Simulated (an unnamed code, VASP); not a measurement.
**InGa7N8 in two plane-wave programs**

One calculation is typed for both programs; each brings its own data sets. How far apart do they land? The cell is taken from a series of runs on this material, whose earlier steps may have relaxed, scaled, displaced or heated it; both programs get it as it stands.

Method: plane waves, with VASP 6.6.1 beside it; PBEsol, in the unnamed code.

## 1. The starting structure

It takes space group P3m1 (No. 156, trigonal). The conventional cell has a = 6.463 Å, b = 6.463 Å, c = 5.254 Å, α = 90.00°, β = 90.00°, γ = 120.00°. Nearest to In lie 4 N at 1.98 Å. Ga has 4 N at 1.98 Å nearest. Nearest to N lie 3 Ga at 1.98 Å and 1 In at 1.98 Å. Nearest to N lie 1 In at 1.98 Å and 3 Ga at 1.98 Å. Farther neighbours and most contacts between anions are not listed.

Coordinates:

```xyz
16
Lattice="6.4629 0.0000 0.0000 -3.2314 5.5970 0.0000 0.0000 0.0000 5.2540" Properties=species:S:1:pos:R:3 pbc="T T T"
In    0.0000    1.8657    0.0000
Ga    1.6157    0.9328    2.6270
Ga   -1.6157    4.6642    0.0000
Ga    0.0000    3.7313    2.6270
Ga    3.2314    1.8657    0.0000
Ga    4.8472    0.9328    2.6270
Ga    1.6157    4.6642    0.0000
Ga    3.2314    3.7313    2.6270
N     1.6157    0.9328    0.6510
N     0.0000    1.8657    3.2780
N     0.0000    3.7313    0.6510
N    -1.6157    4.6642    3.2780
N     4.8472    0.9328    0.6510
N     3.2314    1.8657    3.2780
N     3.2314    3.7313    0.6510
N     1.6157    4.6642    3.2780
```

## 2. VASP: relaxation of cell and atoms, PBEsol, pair 1

The relaxed volume is the usual yardstick between codes: in a stiff, nearly cubic crystal its relative difference is about their pressure difference at one cell divided by the bulk modulus.

Lines of VASP's logs that name or quote its potential files are left out.

Input file INCAR:

```
SYSTEM = InGa7N8
PREC = Accurate
ENCUT = 600
EDIFF = 1E-07
NELM = 120
ISMEAR = -1
SIGMA = 0.02
LREAL = .FALSE.
ALGO = Normal
GGA = PS
NBANDS = 89
LORBIT = 11
LWAVE = .FALSE.
LCHARG = .FALSE.
ISIF = 3
IBRION = 2
NSW = 80
EDIFFG = -0.005
LASPH = .TRUE.
GGA_COMPAT = .FALSE.
NELMIN = 4
EFERMI = MIDGAP
KPAR = 4
```

Input file POSCAR:

```
InGa7N8
1.0
    6.4628863600      0.0000000000      0.0000000000
   -3.2314431800      5.5970237700      0.0000000000
    0.0000000000      0.0000000000      5.2540084300
In Ga N
1 7 8
Direct
    0.1666666700      0.3333333300      0.0000000000
    0.3333333367      0.1666666633      0.5000000000
    0.1666666700      0.8333333300      0.0000000000
    0.3333333367      0.6666666633      0.5000000000
    0.6666666700      0.3333333300      0.0000000000
    0.8333333367      0.1666666633      0.5000000000
    0.6666666700      0.8333333300      0.0000000000
    0.8333333367      0.6666666633      0.5000000000
    0.3333333367      0.1666666633      0.1239072100
    0.1666666700      0.3333333300      0.6239072100
    0.3333333367      0.6666666633      0.1239072100
    0.1666666700      0.8333333300      0.6239072100
    0.8333333367      0.1666666633      0.1239072100
    0.6666666700      0.3333333300      0.6239072100
    0.8333333367      0.6666666633      0.1239072100
    0.6666666700      0.8333333300      0.6239072100
```

Input file KPOINTS:

```
Automatic mesh
0
Gamma
5 5 5
0 0 0
```

PAW data sets: In_d, Ga_d and N (PBE family, release 64).

Started as:

```console
$ mpirun -np 4 vasp_std
```

Numbers of over 12 decimals in the logs are rounded to 6 here.

The log of the run:

```text
[banner, memory and clock lines left out]
running    4 mpi-ranks, on    1 nodes
 distrk:  each k-point on    1 cores,    4 groups
 distr:  one band on    1 cores,    1 groups

 POSCAR found type information on POSCAR InGaN
 POSCAR found :  3 types and      16 ions
|                                                                             |
|               ----> ADVICE to this user running VASP <----                  |
|                                                                             |
|     You enforced a specific xc type in the INCAR file but a different       |
|     [... a line on the potential file left out ...]
|     I HOPE YOU KNOW WHAT YOU ARE DOING!                                     |
|                                                                             |

 LDA part: xc-table for (Slater+PW92), standard interpolation
 POSCAR, INCAR and KPOINTS ok, starting setup
 FFT: planning ... GRIDC
 FFT: planning ... GRID_SOFT
 FFT: planning ... GRID
 WAVECAR not read
 entering main loop
       N       E                     dE             d eps       ncg     rms          rms(c)
DAV:   1     0.220134883021E+04    0.22013E+04   -0.64150E+04  3784   0.320E+03
DAV:   2     0.475388992895E+03   -0.17260E+04   -0.16151E+04  3382   0.934E+02
DAV:   3    -0.457087634943E+02   -0.52110E+03   -0.48735E+03  4047   0.312E+02
DAV:   4    -0.111381136353E+03   -0.65672E+02   -0.64037E+02  3891   0.112E+02
DAV:   5    -0.117016516419E+03   -0.56354E+01   -0.55806E+01  4964   0.331E+01    0.236E+01
DAV:   6    -0.101780562189E+03    0.15236E+02   -0.46436E+01  5707   0.595E+01    0.926E+00
DAV:   7    -0.102476648725E+03   -0.69609E+00   -0.10288E+01  4027   0.140E+01    0.570E+00
DAV:   8    -0.102334610838E+03    0.14204E+00   -0.92081E-01  4892   0.877E+00    0.194E+00
DAV:   9    -0.102295755326E+03    0.38856E-01   -0.20943E-01  5138   0.532E+00    0.622E-01
DAV:  10    -0.102301509634E+03   -0.57543E-02   -0.55830E-02  5012   0.171E+00    0.774E-01
DAV:  11    -0.102302143493E+03   -0.63386E-03   -0.46333E-03  4396   0.134E+00    0.379E-01
DAV:  12    -0.102300758651E+03    0.13848E-02   -0.52168E-03  4740   0.859E-01    0.103E-01
DAV:  13    -0.102300851151E+03   -0.92499E-04   -0.16754E-03  5468   0.255E-01    0.340E-02
DAV:  14    -0.102300853763E+03   -0.26126E-05   -0.10807E-04  5916   0.135E-01    0.391E-02
DAV:  15    -0.102300856299E+03   -0.25359E-05   -0.26749E-05  6300   0.800E-02    0.240E-02
DAV:  16    -0.102300853687E+03    0.26119E-05   -0.14181E-05  4996   0.921E-02    0.179E-02
DAV:  17    -0.102300853713E+03   -0.25957E-07   -0.11019E-05  4844   0.688E-02    0.289E-03
DAV:  18    -0.102300853924E+03   -0.21124E-06   -0.23734E-06  3956   0.152E-02    0.106E-03
DAV:  19    -0.102300853950E+03   -0.26153E-07   -0.48354E-07  2980   0.901E-03
   1 F= -.10230085E+03 E0= -.10230085E+03  d E =-.102301E+03
[... from here on, the cycles between the ionic steps are left out ...]
   2 F= -.10305667E+03 E0= -.10305667E+03  d E =-.755818E+00
   7 F= -.10316290E+03 E0= -.10316290E+03  d E =-.641314E-02
   8 F= -.10316301E+03 E0= -.10316301E+03  d E =-.652177E-02
   9 F= -.10316424E+03 E0= -.10316424E+03  d E =-.122524E-02
  10 F= -.10316433E+03 E0= -.10316433E+03  d E =-.131846E-02
  11 F= -.10316483E+03 E0= -.10316483E+03  d E =-.502922E-03
  12 F= -.10316486E+03 E0= -.10316486E+03  d E =-.527505E-03
  13 F= -.10316508E+03 E0= -.10316508E+03  d E =-.223507E-03
  14 F= -.10316508E+03 E0= -.10316508E+03  d E =-.224818E-03
 curvature:  -0.85 expect dE=-0.584E-04 dE for cont linesearch -0.144E-07
 trial: gam= 0.21229 g(F)=  0.580E-04 g(S)=  0.105E-04 ort =-0.334E-05 (trialstep = 0.102E+01)
 search vector abs. value=  0.967E-04
 bond charge predicted
       N       E                     dE             d eps       ncg     rms          rms(c)
DAV:   1    -0.103165084626E+03   -0.13853E-05   -0.17417E-02  3590   0.520E-01    0.455E-02
DAV:   2    -0.103165132291E+03   -0.47665E-04   -0.81448E-04  4715   0.183E-01    0.233E-02
DAV:   3    -0.103165123228E+03    0.90638E-05   -0.56574E-05  5300   0.679E-02    0.109E-02
DAV:   4    -0.103165121469E+03    0.17581E-05   -0.97884E-06  5025   0.548E-02    0.317E-03
DAV:   5    -0.103165121961E+03   -0.49191E-06   -0.59197E-06  3860   0.280E-02    0.186E-03
DAV:   6    -0.103165122084E+03   -0.12265E-06   -0.16221E-06  3698   0.160E-02    0.116E-03
DAV:   7    -0.103165122091E+03   -0.66539E-08   -0.36426E-07  2716   0.102E-02
  15 F= -.10316512E+03 E0= -.10316512E+03  d E =-.389286E-04
 trial-energy change:   -0.000039  1 .order   -0.000037   -0.000069   -0.000005
 step:   1.0870(harm=  1.1001)  dis= 0.00096  next Energy=  -103.165122 (dE=-0.391E-04)
 reached required accuracy - stopping structural energy minimisation
```

OUTCAR, selected parts (step 2):

```text
ion  position               nearest neighbor table
   1  0.167  0.333  0.000-  10 1.98  13 1.98  11 1.98   9 1.98   6 3.22   6 3.22   4 3.22   4 3.22
                             2 3.22   2 3.22   5 3.23   5 3.23   3 3.23   3 3.23   7 3.23   7 3.23
   2  0.333  0.167  0.500-   9 1.98  14 1.98  12 1.98  10 1.98   1 3.22   1 3.22
   3  0.167  0.833  0.000-  12 1.98  15 1.98   9 1.98  11 1.98   1 3.23   1 3.23
   4  0.333  0.667  0.500-  11 1.98  16 1.98  10 1.98  12 1.98   1 3.22   1 3.22
   5  0.667  0.333  0.000-  14 1.98   9 1.98  15 1.98  13 1.98   1 3.23   1 3.23
   6  0.833  0.167  0.500-  13 1.98  10 1.98  16 1.98  14 1.98   1 3.22   1 3.22
   7  0.667  0.833  0.000-  16 1.98  11 1.98  13 1.98  15 1.98   1 3.23   1 3.23
   8  0.833  0.667  0.500-  15 1.98  12 1.98  14 1.98  16 1.98
   9  0.333  0.167  0.124-   2 1.98   5 1.98   3 1.98   1 1.98
  10  0.167  0.333  0.624-   1 1.98   6 1.98   4 1.98   2 1.98
  11  0.333  0.667  0.124-   4 1.98   7 1.98   1 1.98   3 1.98
  12  0.167  0.833  0.624-   3 1.98   8 1.98   2 1.98   4 1.98
  13  0.833  0.167  0.124-   6 1.98   1 1.98   7 1.98   5 1.98
  14  0.667  0.333  0.624-   5 1.98   2 1.98   8 1.98   6 1.98
  15  0.833  0.667  0.124-   8 1.98   3 1.98   5 1.98   7 1.98
  16  0.667  0.833  0.624-   7 1.98   4 1.98   6 1.98   8 1.98

  LATTYP: Found a hexagonal cell.
 ALAT       =     6.4628863600
 C/A-ratio  =     0.8129507680

 Subroutine GETGRP returns: Found  6 space group operations
 (whereof  2 operations were pure point group operations)

The static configuration has the point symmetry C_1h.
 The point group associated with its full space group is C_3v.

 Found     19 irreducible k-points:

   k-points           NKPTS =     19   k-points in BZ     NKDIM =     19   number of bands    NBANDS=     89

   dimension x,y,z NGX =    54 NGY =   54 NGZ =   42
   dimension x,y,z NGXF=   108 NGYF=  108 NGZF=   84

   ENCUT  =  600.0 eV  44.10 Ry    6.64 a.u.  12.91 12.91 10.49*2*pi/ulx,y,z

   NELECT =     144.0000    total number of electrons

 k-points in reciprocal lattice and weights: Automatic mesh
   0.00000000  0.00000000  0.00000000       0.008
   0.20000000  0.00000000  0.00000000       0.048
   0.40000000  0.00000000  0.00000000       0.048
   0.20000000  0.20000000  0.00000000       0.048
   0.40000000  0.20000000  0.00000000       0.048
   0.00000000  0.00000000  0.20000000       0.016
   0.20000000  0.00000000  0.20000000       0.048
   0.00000000  0.20000000  0.20000000       0.048
   0.40000000  0.00000000  0.20000000       0.048
[...]
0.20000000  0.20000000  0.40000000       0.096
   0.40000000  0.20000000  0.40000000       0.096

 average (electrostatic) potential at core
       1 -93.8462       2 -63.0773       3 -63.0140       4 -63.0773       5 -63.0140
       6 -63.0773       7 -63.0140       8 -63.1317       9 -61.7537      10 -61.8884
      11 -61.7537      12 -61.9520      13 -61.7537      14 -61.9520      15 -61.9633
      16 -61.9520

 E-fermi :   6.2453

 k-point     1 :       0.0000    0.0000    0.0000
  band No.  band energies     occupation
    ...
     68       4.6528      2.00000
     69       4.6528      2.00000
     70       5.4019      2.00000
     71       5.5209      2.00000
     72       5.5209      2.00000
     73       6.9698      0.00000
     74       9.3648      0.00000
     75      10.2393      0.00000
     76      10.2393      0.00000
     77      10.4289      0.00000
    ...

 k-point     2 :       0.2000    0.0000    0.0000
  band No.  band energies     occupation
    ...
     68       4.2680      2.00000
     69       4.6346      2.00000
     70       4.6925      2.00000
     71       5.3132      2.00000
     72       5.4413      2.00000
     73       7.7669      0.00000
     74       9.9204      0.00000
     75      10.1870      0.00000
     76      10.6407      0.00000
     77      10.7437      0.00000
    ...

 k-point     3 :       0.4000    0.0000    0.0000
  band No.  band energies     occupation
    ...
     68       3.8522      2.00000
     69       4.4495      2.00000
     70       4.8173      2.00000
     71       5.0030      2.00000
     72       5.2265      2.00000
     73       8.8586      0.00000
     74       9.7182      0.00000
     75      10.8287      0.00000
     76      10.9084      0.00000
     77      10.9375      0.00000
    ...

  Total        0.0040111      0.0040111     -0.0097551     -0.0000000      0.0000000      0.0000000
  in kB        0.0339726      0.0339726     -0.0826232     -0.0000000      0.0000000      0.0000000
  external PRESSURE =      -0.0048927 kB  Pullay stress =       0.0000000 kB

  energy-cutoff  :      600.00
  volume of cell :      189.17
      direct lattice vectors                 reciprocal lattice vectors
     6.451997070 -0.000000000 -0.000000000     0.154990771  0.089483963  0.000000000
    -3.225998535  5.587593368  0.000000000     0.000000000  0.178967927  0.000000000
    -0.000000000 -0.000000000  5.247139649     0.000000000 -0.000000000  0.190580024

 POSITION                                       TOTAL-FORCE (eV/Angst)
 -----------------------------------------------------------------------------------
      0.00000      1.86253      5.24095        -0.000000      0.000000     -0.000739
      1.64238      0.91430      2.61971        -0.000918      0.000530     -0.004768
     -1.61052      4.65776      0.00773        -0.002510     -0.001449     -0.000990
      0.00000      3.75899      2.61971        -0.000000     -0.001060     -0.004768
      3.22600      1.85967      0.00773        -0.000000      0.002899     -0.000990
      4.80962      0.91430      2.61971         0.000918      0.000530     -0.004768
      1.61052      4.65776      0.00773         0.002510     -0.001449     -0.000990
      3.22600      3.72506      2.63302        -0.000000      0.000000      0.000463
      1.71673      0.87137      0.68427         0.000009     -0.000005      0.000858
      0.00000      1.86253      3.10075        -0.000000      0.000000      0.002102
      0.00000      3.84484      0.68427        -0.000000      0.000011      0.000858
     -1.61936      4.65266      3.28995        -0.000131     -0.000075      0.002784
      4.73526      0.87137      0.68427        -0.000009     -0.000005      0.000858
      3.22600      1.86988      3.28995        -0.000000      0.000151      0.002784
      3.22600      3.72506      0.65725        -0.000000      0.000000      0.004522
      1.61936      4.65266      3.28995         0.000131     -0.000075      0.002784
 -----------------------------------------------------------------------------------
    total drift:                               -0.000078      0.000060      0.003834

  FREE ENERGIE OF THE ION-ELECTRON SYSTEM (eV)
  ---------------------------------------------------
  free  energy   TOTEN  =      -103.1651220907 eV

  energy  without entropy=     -103.1651220907  energy(sigma->0) =     -103.16512209

 reached required accuracy - stopping structural energy minimisation

 total charge
# of ion       s       p       d       tot
------------------------------------------
    1        0.778   0.891  10.031  11.701
    2        0.787   0.888  10.175  11.850
    3        0.789   0.904  10.184  11.877
    4        0.787   0.888  10.175  11.850
    5        0.789   0.904  10.184  11.877
    6        0.787   0.888  10.175  11.850
    7        0.789   0.904  10.184  11.877
    8        0.784   0.866  10.162  11.812
    9        1.219   2.504   0.000   3.723
   10        1.220   2.471   0.000   3.691
   11        1.219   2.504   0.000   3.723
   12        1.215   2.477   0.000   3.692
   13        1.219   2.504   0.000   3.723
   14        1.215   2.477   0.000   3.692
   15        1.215   2.468   0.000   3.683
   16        1.215   2.477   0.000   3.692
--------------------------------------------------
tot         16.028  27.017  81.272 124.317

[... 3 further parts left out ...]
```

CONTCAR:

```
InGa7N8
   1.00000000000000
     6.4519970700245315   -0.0000000000000000   -0.0000000000000000
    -3.2259985350122657    5.5875933682496379    0.0000000000000000
    -0.0000000000000000   -0.0000000000000000    5.2471396490527908
  In              Ga              N
     1     7     8
Direct
     0.1666666699999979    0.3333333300000021    0.9988204362047822
     0.3363691398547901    0.1636308601452101    0.4992650840839085
     0.1671790822392627    0.8335895361196345    0.0014724612644934
     0.3363691398547899    0.6727382696095772    0.4992650840839085
     0.6664104638803655    0.3328209177607371    0.0014724612644934
     0.8272617303904225    0.1636308601452101    0.4992650840839085
     0.6664104638803658    0.8335895361196345    0.0014724612644934
     0.8333333367000009    0.6666666632999991    0.5018017322246523
     0.3440519686322659    0.1559480313677324    0.1304083152579731
     0.1666666699999979    0.3333333300000021    0.5909406278031759
     0.3440519686322677    0.6881039271645327    0.1304083152579731
     0.1653522736158306    0.8326761318079187    0.6269992152139959
     0.8118960728354692    0.1559480313677324    0.1304083152579731
     0.6673238681920813    0.3346477263841693    0.6269992152139959
     0.8333333367000009    0.6666666632999991    0.1252596563062668
     0.6673238681920818    0.8326761318079187    0.6269992152139959
```

The gap is read on the k-mesh alone, so it is an upper bound where the band edges lie off the mesh. The PAW data sets were made with PBE, which is usual practice but a small mismatch for other functionals. The run keeps the 6 symmetry operations of its start, so it cannot find a distortion of lower symmetry.

[end of part 1 of 3]

[Lines on the potential files, build, host, timing and source positions are cut from VASP's logs without a mark.]

[Logs are printed without paths, hosts, clocks, repeated set-up lines and the standing remarks that a program may print on its own settings, such as how far it seeks lower states.]

[Hosts, paths, dates, database ids (printed as entryN), source tags and the programs' standing remarks are cut or masked in the printed files.]

[VASP runs that did not converge can be left out without a line of their own.]
